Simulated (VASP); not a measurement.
Given:

```
CELL_PARAMETERS angstrom
      0.02999     1.99919     1.99919
      2.02918     0.00000     2.02918
      1.99919     1.99919     0.02999
ATOMIC_POSITIONS crystal
  Li 0.00000 0.00000 0.00000
  H  0.50000 0.50000 0.50000
```

Computed with PBE GGA, VASP's PBE PAW potentials (set 64) (plane waves; VASP 6.6.1). Numerical set-up: 600 eV cut-off, 10×10×10 Γ-centred mesh, Gaussian smearing of 0.050 eV, potentials Li_sv H.

Problem. Predict the energy per atom (σ→0).

Solution. 
| Quantity | Value |
|---|---|
| energy per atom (σ→0) | -3.062 eV/atom |

Only differences to runs with the same potentials and settings are physical.

The compound is LiH in the rock salt structure. This cell was strained or had an atom moved on purpose.
